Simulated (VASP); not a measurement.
# AlN (P6/mmm) in VASP: relaxation of cell and atoms with PBE

Aim: the relaxation of cell and atoms of AlN with PBE.

Program: VASP 6.6.1. These are calculated values, not measurements. Logs are shortened: lines on timing, memory, paths and dates and some standing lists are left out, and cuts for length are marked.

## Step 1: The cell of the first run

Symmetry: P6/mmm, No. 191, hexagonal system. Conventional cell: a = 2.699 Å, b = 2.699 Å, c = 5.010 Å, α = 90.00°, β = 90.00°, γ = 120.00°. Within 3.3 Å of Al (site symmetry 6/mmm) lie 2 N at 2.50 Å and 6 Al at 2.70 Å. N (site symmetry 6/mmm) has 2 Al at 2.50 Å and 6 N at 2.70 Å within 3.3 Å.

The cell was built from a structure type or drawn by symmetry, and may not be a known phase.

## Step 2: Relaxation of cell and atoms, PBE

The input, INCAR:

```
SYSTEM = AlN
ALGO     = Normal         ! electronic algorithm
EDIFF    = 1E-7           ! SCF threshold, eV
EDIFFG   = -0.08          ! ionic threshold
ENCUT    = 600            ! plane-wave cutoff, eV
GGA      = PE             ! functional
GGA_COMPAT= .False.      
IBRION   = 2              ! ionic algorithm
ISIF     = 3              ! what is computed and relaxed
ISMEAR   = 0              ! smearing method
LASPH    = .True.         ! aspherical terms in the spheres
LCHARG   = .False.        ! write CHGCAR
LREAL    = .False.        ! projectors in reciprocal space
LWAVE    = .False.        ! write WAVECAR
NELM     = 120            ! most SCF steps
NELMIN   = 4            
NSW      = 36             ! ionic steps
PREC     = Accurate       ! precision mode
SIGMA    = 0.15           ! smearing width, eV
```

The input, KPOINTS:

```
k-points
0
Gamma
  6 6 3
  0 0 0
```

The input, POSCAR:

```
AlN
1.0
    2.6988667500      0.0000000000      0.0000000000
   -1.3494333800      2.3372871700      0.0000000000
    0.0000000000      0.0000000000      5.0096624200
Al N
1 1
Direct
    0.0000000000      0.0000000000      0.0000000000
    0.0000000000      0.0000000000      0.5000000000
```

Potentials or basis: VASP PAW PBE potentials, release 64 (Al, N).

The run is started by

```sh
> cat potpaw_PBE.64/Al/POTCAR potpaw_PBE.64/N/POTCAR > POTCAR
> mpirun -np 1 vasp_std > vasp.out
```

OUTCAR:

```text
SYSTEM = AlN
   EDIFF = 1E-7
   EDIFFG = -0.08
   ENCUT = 600
   GGA = PE
   IBRION = 2
   ISIF = 3
   ISMEAR = 0
   LASPH = .True.
   LREAL = .False.
   NELM = 120
   NELMIN = 4
   NSW = 36
   PREC = Accurate

 ion  position               nearest neighbor table
   1  0.000  0.000  0.000-   2 2.50   2 2.50
   2  0.000  0.000  0.500-   1 2.50   1 2.50

  LATTYP: Found a hexagonal cell.
 ALAT       =     2.6988667500
 C/A-ratio  =     1.8562096184

  Lattice vectors:

 A1 = (   2.6988667500,   0.0000000000,   0.0000000000)
 A2 = (  -1.3494333800,   2.3372871700,   0.0000000000)
 A3 = (   0.0000000000,   0.0000000000,   5.0096624200)

Analysis of symmetry for initial positions (statically):
=====================================================================
 Subroutine PRICEL returns:
 Original cell was already a primitive cell.

 Routine SETGRP: Setting up the symmetry group for a
 hexagonal supercell.

 Subroutine GETGRP returns: Found 24 space group operations
 (whereof 24 operations were pure point group operations)
 out of a pool of 24 trial point group operations.

The static configuration has the point symmetry D_6h.

Analysis of symmetry for dynamics (positions and initial velocities):
=====================================================================
 Subroutine PRICEL returns:
 Original cell was already a primitive cell.

 Routine SETGRP: Setting up the symmetry group for a
 hexagonal supercell.

 Subroutine GETGRP returns: Found 24 space group operations
 (whereof 24 operations were pure point group operations)
 out of a pool of 24 trial point group operations.

The dynamic configuration has the point symmetry D_6h.

 Subroutine INISYM returns: Found 24 space group operations
 (whereof 24 operations are pure point group operations),
 and found     1 'primitive' translations

----------------------------------------------------------------------------------------

                                     Primitive cell

  volume of cell :      31.6011

  direct lattice vectors                    reciprocal lattice vectors
     2.698866750  0.000000000  0.000000000     0.370525888  0.213923222  0.000000000
    -1.349433380  2.337287170  0.000000000     0.000000000  0.427846442  0.000000000
     0.000000000  0.000000000  5.009662420     0.000000000  0.000000000  0.199614249

  length of vectors
     2.698866750  2.698866755  5.009662420     0.427846443  0.427846442  0.199614249

[... 68 lines left out ...]
   NELM   =    120;   NELMIN=  4; NELMDL= -5     # of ELM steps
   EDIFF  = 0.1E-06   stopping-criterion for ELM
   LREAL  =      F    real-space projection
   EDIFFG = -.8E-01   stopping-criterion for IOM
   NSW    =     36    number of steps for IOM
   IBRION =      2    ionic relax: 0-MD 1-quasi-New 2-CG
   NFREE  =      1    steps in history (QN), initial steepest desc. (CG)
   ISIF   =      3    stress and relaxation
   ISYM   =      2    0-nonsym 1-usesym 2-fastsym
   POTIM  = 0.5000    time-step for ionic-motion
   TEBEG  =    0.0;   TEEND  =   0.0 temperature during run
   PSTRESS=    0.0 pullay stress
   NELECT =       8.0000    total number of electrons
   NUPDOWN=      -1.0000    fix difference up-down
   EMIN   =  10.00;   EMAX   =-10.00  energy-range for DOS
   EFERMI =   0.00;   METHOD = LEGACY
   ISMEAR =     0;   SIGMA  =   0.15  broadening in eV -4-tet -1-fermi 0-gaus
   EFERMI_NEDOS =   21; number of points for ismear=-14 and -15
   IALGO  =     38    algorithm
   IMIX   =      4    mixing-type and parameters
     AMIX     =   0.40;   BMIX     =  1.00
     AMIX_MAG =   1.60;   BMIX_MAG =  1.00
  volume/ion in A,a.u.               =      15.80       106.63
  Fermi-wavevector in a.u.,A,eV,Ry     =   1.035629  1.957055 14.592619  1.072527
  Thomas-Fermi vector in A             =   2.169981
   LORBIT       =      0    0 simple, 1 ext, 2 COOP (PROOUT), +10 PAW based schemes
   GGA     = PE    functional components
   LHFCALC =     F    Hartree Fock is set to
   AEXX    =    0.0000 exact exchange contribution
   IVDW    =     0    specifies the selected vdW correction
   LEPSILON=     F    determine dielectric tensor
   LRPA    =     F    only Hartree local field effects (RPA)
 conjugate gradient relaxation of ions
 non-spin polarized calculation
 Gauss-broadening in eV      SIGMA  =   0.15
  energy-cutoff  :      600.00
  volume of cell :       31.60
 maximum number of plane-waves:      1077
 NGX is ok and might be reduce to    24
   NGX = 11   NGY = 11   NGZ = 21

--------------------------------------- Ionic step        1  -------------------------------------------

 number of electron       8.0000001 magnetization

 Free energy of the ion-electron system (eV)
  ---------------------------------------------------
  ext. energy  EPLUGINS =         0.00000000
  ---------------------------------------------------
  free energy    TOTEN  =        -8.13522736 eV

  energy without entropy =       -8.10609295  energy(sigma->0) =       -8.12066016

------------------------ aborting loop because EDIFF is reached ----------------------------------------

  FORCE on cell =-STRESS in cart. coord.  units (eV):
  Direction    XX          YY          ZZ          XY          YZ          ZX
  --------------------------------------------------------------------------------------
  -------------------------------------------------------------------------------------
  Total       -1.4384368     -1.4384368     -7.4400287      0.0000000     -0.0000000     -0.0000000
  in kB      -72.9288550    -72.9288552   -377.2100161      0.0000002     -0.0000000     -0.0000000
  external PRESSURE =    -174.3559088 kB  Pullay stress =       0.0000000 kB
[... 406 lines left out ...]
 k-point    14 :       0.3333    0.3333    0.3333
  band No.  band energies     occupation
      1      -9.0459      2.00000
      2      -0.9683      2.00000
      3       1.5060      2.00000
      4       1.5060      2.00000
      5       6.1359      0.00000
      6       6.1359      0.00000
      7      11.4627      0.00000
      8      16.4641      0.00000

[... ionic steps 4 to 14 ...]

--------------------------------------- Ionic step       15  -------------------------------------------

 number of electron       8.0000003 magnetization

------------------------ aborting loop because EDIFF is reached ----------------------------------------
[... 67 lines left out ...]
--------------------------------------- Ionic step       17  -------------------------------------------

 number of electron       7.9999997 magnetization

 Free energy of the ion-electron system (eV)
  ---------------------------------------------------
  ext. energy  EPLUGINS =         0.00000000
  ---------------------------------------------------
  free energy    TOTEN  =       -10.93895048 eV

  energy without entropy =      -10.93541349  energy(sigma->0) =      -10.93718198

 E-fermi :   1.6254     XC(G=0):  -8.2619

 val. band max:        1.5190379094   @ k =   0.0000   0.0000   0.3333
 cond. band min:       2.2544685822   @ k =   0.1667  -0.0000   0.0000
 fundamental gap:      0.7354306728
 Fermi energy:         1.6253839451
[... 181 lines left out ...]
  FREE ENERGIE OF THE ION-ELECTRON SYSTEM (eV)
  ---------------------------------------------------
  free  energy   TOTEN  =       -10.9389504784 eV

  energy  without entropy=      -10.9354134891  energy(sigma->0) =      -10.93718198

 reached required accuracy - stopping structural energy minimisation
```

CONTCAR:

```text
AlN
   1.00000000000000
     3.6143840235639062   -0.0000000021133803   -0.0000000000000000
    -1.8071920203083087    3.1301483908563648    0.0000000000000000
    -0.0000000000000000   -0.0000000000000000    3.3849939016897026
  Al              N
     1     1
Direct
     0.0000000000000000    0.0000000000000000    0.0000000000000000
     0.0000000000000000    0.0000000000000000    0.5000000000000000

  0.00000000E+00  0.00000000E+00  0.00000000E+00
  0.00000000E+00  0.00000000E+00  0.00000000E+00
```

Wall time 28 s (1 thread of Intel Xeon 6975P-C (Granite Rapids), shared host); peak memory 0.15 GiB.

What came out:

```yaml
Free_energy: -10.9390 eV
Relaxed_volume: 19.15 Å³/atom
Relaxed_cell: a = 3.614 Å, b = 3.614 Å, c = 3.385 Å, α = 90.00°, β = 90.00°, γ = 120.00°
Space_group_after_relaxing_to_0.1_Å: P6/mmm (No. 191)
Energy_gained_by_relaxing: 1401.9 meV/atom
Ionic_steps: 17
Pressure_after_relaxing: -0.1 GPa
Band_gap_on_the_k_mesh: zero (bands 4 and 5 overlap by 0.31 eV)
```

The path:
```csv
step,energy change (eV),largest force (eV/Å),pressure (GPa),volume (Å³)
1,0.0000,0.0000,-17.44,31.60
2,-1.2025,0.0000,-3.24,24.16
3,-1.3023,0.0000,9.77,22.32
4,-1.3022,0.0000,8.16,22.50
5,-1.5158,0.0000,9.92,23.42
6,-1.7543,0.0000,39.60,24.86
7,-1.7800,0.0000,40.31,25.11
8,-1.8301,0.0000,42.35,25.85
9,-1.9074,0.0000,39.50,26.17
10,-2.1130,0.0000,31.60,27.16
11,-2.4152,0.0000,18.41,29.20
12,-2.6553,0.0000,0.04,33.60
13,-2.6568,0.0000,-1.14,33.99
14,-2.6929,0.0000,-1.13,34.56
15,-2.7708,0.0000,-0.80,36.25
16,-2.7892,0.0000,0.59,39.71
17,-2.8037,0.0000,-0.05,38.30
```

Final structure:
```
Al N
1.0
     3.61438    0.00000    0.00000
    -1.80719    3.13015    0.00000
     0.00000    0.00000    3.38499
Al N
1 1
Direct
  0.00000 0.00000 0.00000
  0.00000 0.00000 0.50000
```

Caveat: the k points lie up to 0.62 Å⁻¹ apart in the final cell, too coarse for converged energies and pressures of a metal; the volume moved by over 15 % at a fixed basis, so the end points are rough; semilocal functionals underestimate gaps, so a narrow gap can read as zero; the relaxation stopped at a loose force limit of 0.08 eV/Å, so its end isn't a converged minimum.
